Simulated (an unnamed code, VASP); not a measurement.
# YCoO3: VASP beside the unnamed code, part 2 of 2

Aim: how closely do two programs agree when they are given the same cell, functional and k mesh? The cell is generated by rule, not measured, and may not be a known phase. The cell is taken from a series of runs on this material, whose earlier steps may have relaxed, scaled, displaced or heated it; both programs get it as it stands.

VASP 6.6.1 and the unnamed code.

So far: Set-up; VASP: relaxation of cell and atoms, LDA.

The structure was built from a prototype and need not be the compound's stable phase.

## 3. The unnamed code: relaxation of cell and atoms, LDA

Level of this step: the unnamed code beside VASP: Kohn-Sham DFT, plane waves, LDA (unnamed code).

The unnamed code runs on its default PAW (the set named soft_2) files.

The same cell, functional (in two slightly different forms), mesh and smearing now go to the unnamed code, which takes its cutoff from its data sets.

Input file input.yaml:

```yaml
crystal:
  lattice:
    - [4.2075, 0.0, 0.0]
    - [0.0, 4.2075, 0.0]
    - [0.0, 0.0, 4.2075]
  atoms:
    - { symbol: "Y", position: [0.0, 0.0, 0.0] }
    - { symbol: Co, position: [0.5, 0.5, 0.5] }
    - { symbol: O, position: [0.5, 0.5, 0.0] }
    - { symbol: O, position: [0.5, 0.0, 0.5] }
    - { symbol: O, position: [0.0, 0.5, 0.5] }
kpoints:
  mp_grid: { grid: [6, 6, 6] }
hamiltonian:
  xc: lda
scf:
  occupations: { method: fermi_dirac, width: 0.02 }
relax:
  f_tol: 0.01
  max_steps: 80
  cell: {}
output:
  write_density: true
  write_potential: true
  elf: true
  volumetric_format: npy
```

Started as:

```console
$ dft run input.yaml --threads 4 --pin off --max-ram 9216MiB --backend cpu --events-out ev --progress --plain --runs-dir out
```

Numbers of over 12 decimals in the logs are rounded to 6 here.

The log of the run:

```text
Engine: dft, x86_64-unknown-linux-gnu
Pseudopotentials: kind: paw
Pseudopotential: Y, paw, valence charge 11, recommended cutoff 420 eV (normal), Y.paw
Pseudopotential: Co, paw, valence charge 17, recommended cutoff 420 eV (normal), Co.paw
Pseudopotential: O, paw, valence charge 6, recommended cutoff 420 eV (normal), O.paw
Functional definition: SPW92
  exchange = slater_x
  correlation = pw_c
Crystal: 5 atoms, lattice volume = 74.486 Å³
Basis set: ecut = 420 eV, 1419 PW (Γ)
Bands: 28, of which v1, the nominal top of the filled ones, is band 23 counted from 1 (22 counted from 0)
Symmetry: 48 space group operations
Space group: Pm-3m (ITA 221), of the structure as read, at distance tolerance 4.2e-5 Å
k-points: 20 of 216
Non-local potential: Y, projectors of the file, l = 0: 3, l = 1: 2, l = 2: 2, l = 3: 1
Non-local potential: Co, projectors of the file, l = 0: 3, l = 1: 2, l = 2: 3, l = 3: 1
Non-local potential: O, projectors of the file, l = 0: 2, l = 1: 2, l = 2: 1
PAW form: soft (Blöchl's): semilocal exchange-correlation on the pseudo side does not see the compensation charge
PAW frozen core: Y, regenerated for the run's functional, and the local potential with it (the file was generated under x = pbe(κ = 0.804, μ = 0.219515), c = pbe(β = 0.066725))
PAW frozen core: Co, regenerated for the run's functional, and the local potential with it (the file was generated under x = pbe(κ = 0.804, μ = 0.219515), c = pbe(β = 0.066725))
PAW frozen core: O, regenerated for the run's functional, and the local potential with it (the file was generated under x = pbe(κ = 0.804, μ = 0.219515), c = pbe(β = 0.066725))
PAW one-centre angular grid: Y, 590 points (default); XC on 64 Gauss nodes
PAW one-centre angular grid: Co, 590 points (default); XC on 64 Gauss nodes
PAW one-centre angular grid: O, 110 points (default); XC on 64 Gauss nodes
Initial density: superposition of atomic densities (neutral atoms: chi_scale 0, normalization atom), corrected by the library's trained network
Initial wavefunctions: pseudopotential atomic-orbital guess
Functional: x = slater, c = lda
SCF iter   1: F=—  HF=-10472.740996 eV  |F-HF|=—  |Δ(HF+E_count)|=         —  Δρ=2.45e-2  dr2=4.69e-1  ethr=1.77e-3  ⟨swp⟩=6.2  Hψ=2076  notcnv=0
preconditioner: auto → Kerker (q_TF=auto, 2.518 Å⁻¹)  [metal: Δε(μ)=0.007 eV  Ē_g=10.235 eV  σ=0.020 eV  W_gap=0.09  n_scr=18 (ndim 8)  ℏωp=25.8 eV  f_vac=0.000  D(μ)=12.82/eV (n_scr^D=202)]
SCF iter   2: F=—  HF=-10472.664109 eV  |F-HF|=—  |Δ(HF+E_count)|=   7.69e-2  Δρ=8.64e-3  dr2=6.01e-2  ethr=1.02e-3  ⟨swp⟩=2.4  Hψ=899  notcnv=0  defer=6
SCF iter   3: F=—  HF=-10472.656216 eV  |F-HF|=—  |Δ(HF+E_count)|=   7.89e-3  Δρ=2.44e-3  dr2=4.80e-3  ethr=1.31e-4  ⟨swp⟩=2.1  Hψ=655  notcnv=0  defer=6
SCF iter   4: F=—  HF=-10472.655266 eV  |F-HF|=—  |Δ(HF+E_count)|=   9.50e-4  Δρ=6.56e-4  dr2=3.87e-4  ethr=1.04e-5  ⟨swp⟩=1.8  Hψ=610  notcnv=0  defer=6
SCF iter   5: F=—  HF=-10472.655184 eV  |F-HF|=—  |Δ(HF+E_count)|=   8.21e-5  Δρ=1.52e-4  dr2=2.94e-5  ethr=8.41e-7  ⟨swp⟩=1.9  Hψ=649  notcnv=0  defer=6
SCF iter   6: F=—  HF=-10472.655174 eV  |F-HF|=—  |Δ(HF+E_count)|=   1.04e-5  Δρ=6.32e-5  dr2=5.10e-6  ethr=6.40e-8  ⟨swp⟩=2.4  Hψ=794  notcnv=0  defer=6
SCF iter   7: F=—  HF=-10472.655173 eV  |F-HF|=—  |Δ(HF+E_count)|=   9.25e-7  Δρ=7.66e-6  dr2=5.33e-8  ethr=2.17e-10  ⟨swp⟩=6.8  Hψ=3817  notcnv=0
SCF iter   8: F=-10472.655173 eV  HF=-10472.655173 eV  |F-HF|=3.91e-9  |Δ(HF+E_count)|=   2.89e-9  Δρ=2.74e-6  dr2=7.54e-9  ethr=1.16e-10  ⟨swp⟩=7.0  Hψ=3134  notcnv=0
SCF 1 converged in 8 iterations: F = -10472.655173 eV  dr2 = 7.54e-9
  greatest PAW one-centre occupation: 1.001 electrons in one spin orbital (limit 2), on the Co atom at site 1 (counted from 0), in its partial waves of l = 1
relax step   1: F+E_penalty+E_count = -10472.65517274 eV  Δ(F+E_penalty+E_count) = +0.000e0 eV  max|allowed force component| = 2.712e-28 eV/Å  Δτ_max = 0.0000 Å  P = -40.517 GPa  Ω = 74.486 Å³  (8 SCF iters, dr2 threshold 1.00e-7 eV, accepted)
[...]
relax step   8: F+E_penalty+E_count = -10477.58584799 eV  Δ(F+E_penalty+E_count) = -2.024e-3 eV  max|allowed force component| = 6.448e-29 eV/Å  Δτ_max = 0.0000 Å  P = +0.058 GPa  Ω = 48.172 Å³  energy of the carried Pulay correction = +1.423e-3 eV  (6 SCF iters, dr2 threshold 5.00e-7 eV, accepted)
[...]
relax step   9: F+E_penalty+E_count = -10477.58577292 eV  Δ(F+E_penalty+E_count) = +7.507e-5 eV  max|allowed force component| = 5.806e-29 eV/Å  Δτ_max = 0.0000 Å  P = -0.000 GPa  Ω = 48.183 Å³  energy of the carried Pulay correction = +1.346e-3 eV  (6 SCF iters, accepted)
[...]
relax step  10: F+E_penalty+E_count = -10477.58453893 eV  Δ(F+E_penalty+E_count) = +1.234e-3 eV  max|allowed force component| = 3.671e-29 eV/Å  Δτ_max = 0.0000 Å  P = -0.039 GPa  Ω = 48.183 Å³  stress off target by 3.92e-2 GPa  SCF on the basis re-selected at this cell (its energy is not comparable with the rows above)  (6 SCF iters)
basis re-selected at this cell: Δ(F+E_penalty+E_count) = +1.234e-3 eV, ΔP = -0.039 GPa vs the last step (what re-selecting the basis moved, of the pressure what is left beyond the Pulay correction that the steps carried, after the strain that the cell walked since its last selection, with what the two solves' SCF thresholds leave and, on support functions, any second-order correction that the steps lacked; it is no m [...]
SCF converged after 6 iterations
Free energy (F): -10477.584539 eV
Harris-Foulkes:  -10477.584539 eV  (|F-HF|=5.46e-12)
Internal energy: -10477.578950 eV  (E = F + TS)
E sigma→0 (E₀):  -10477.581745 eV
Entropy (-TS):   -0.005589 eV (-1.118 meV/atom)
Fermi energy:    14.563327 eV
--- Per-component energies (eV) ---
  E_band       = -295.256887
  E_kinetic    = 1285.746658
  E_local      = -4971.857787  (includes V_loc(G=0)·N_el)
  E_nonlocal   = 663.732019
  E_hartree    = 2032.072212
  E_xc         = -549.954530
  E_vxc        = -686.994775  (∫ρ·V_xc dr)
  E_paw        = -4615.410557  (= ΣΔE_a)
  E_vpaw       = -650.034876  (= ΣTr[D̂ρ^β])
  E_aug_tail   = 0.007584  (compensation charges beyond the density's cutoff)
  E_ewald      = -4322.953149
  E_core_change = 1.038601  (= ΣΔE_core)
  E_smearing   = -0.005589  (= −TS)
  E_closure    = 0.000000  (closes the sum)
  Σ components = -10477.584539   (vs F -10477.584539, Δ=0.00e0)
--- Forces (eV/Å), atoms counted from 1 ---
  atom   1  Y      0.00000000    -0.00000000    -0.00000000
  atom   2  Co     0.00000000     0.00000000     0.00000000
  atom   3  O     -0.00000000     0.00000000    -0.00000000
  atom   4  O     -0.00000000     0.00000000    -0.00000000
  atom   5  O     -0.00000000    -0.00000000    -0.00000000
  max |Σ_I F_I| component: 1.53e-29 eV/Å
--- Stress (GPa, compression-positive) ---
       -0.039172       0.000000      -0.000000
        0.000000      -0.039172      -0.000000
       -0.000000      -0.000000      -0.039172
  P = ⅓ Tr σ = -0.0392 GPa (-0.392 kbar)
--- Band table (eV; the first three rows and the last of 20) ---
  k-point 0: bands = [... 19 lower, 12.4760, 12.4976, 12.4976, 12.4976, 13.9694, 13.9694, 16.3046, 16.3046, ... 1 higher]
  k-point 1: bands = [... 19 lower, 12.1580, 12.5063, 13.3952, 13.3952, 14.0076, 14.9279, 16.7997, 17.0065, ... 1 higher]
  k-point 2: bands = [... 19 lower, 11.9182, 12.5682, 14.0384, 14.2325, 14.2325, 16.0239, 17.9436, 18.2713, ... 1 higher]
  k-point 19: bands = [... 19 lower, 13.0006, 14.7598, 14.7598, 14.7598, 18.3381, 18.3381, 18.3381, 18.6022, ... 1 higher]
--- Relaxed structure (8 steps of the walk, 8 accepted, 2 SCFs on fresh bases) ---
  F+E_penalty+E_count = -10477.58453893 eV   max|allowed force component| = 3.671e-29 eV/Å   (the final SCF, on the basis selected at the relaxed cell)
  cell:  # Å, volume = 48.1830 Å³
    - [3.638853, 0, 0]
    - [0, 3.638853, 0]
    - [0, 0, 3.638853]
  atoms:
    - { symbol: Y, position: [0, 0, 0] }
    - { symbol: Co, position: [0.500000, 0.500000, 0.500000] }
    - { symbol: O, position: [0.500000, 0.500000, 0] }
    - { symbol: O, position: [0.500000, 0, 0.500000] }
    - { symbol: O, position: [0, 0.500000, 0.500000] }
```

Run time: 8.2 s. Hardware: 4 threads of Intel Xeon Platinum 8375C at 2.90GHz (Ice Lake), shared host; peak memory 0.48 GiB.

## 4. Side by side

Known differences besides the potentials themselves: the two LDA forms differ slightly; the data sets hold 46 valence electrons in the unnamed code (on its default PAW (the set named soft_2) files) and 38 in VASP; the cutoff is 420 eV in the unnamed code and 600 eV in VASP; VASP's log shows a relativistic correction to its local exchange, the unnamed code's none; the unnamed code adds a Pulay correction to the stress that steers its cell, VASP none. Total energies have different zeros and are not compared.

Both answers:

| quantity | unnamed code | VASP | difference |
| --- | --- | --- | --- |
| volume (Å³) | 48.18 | 48.27 | -0.19 % |
| edge a after relaxation, in the typed setting (Å) | 3.639 | 3.641 | -0.06 % |

## 5. What came out

```
difference in volume (relaxation of cell and atoms, LDA) : -0.19 %
```

In words: The difference in volume is -0.19 % (relaxation of cell and atoms, LDA), within the 1.2 % picked in this series as the mark of a large difference, as far as the stopping tolerances let one tell. The data sets hold unlike numbers of valence electrons (46 in the unnamed code and 38 in VASP), so part of the differences may come from the potentials. Such differences can come from data sets, numerical settings and the points named under the comparisons, not from the functional's error against experiment.

[Lines on the potential files, build, host, timing and source positions are cut from VASP's logs without a mark.]

[Logs are printed without paths, hosts, clocks, repeated set-up lines and the standing remarks that a program may print on its own settings, such as how far it seeks lower states.]

[Hosts, paths, dates, database ids (printed as entryN), source tags and the programs' standing remarks are cut or masked in the printed files.]

[VASP runs that did not converge can be left out without a line of their own.]
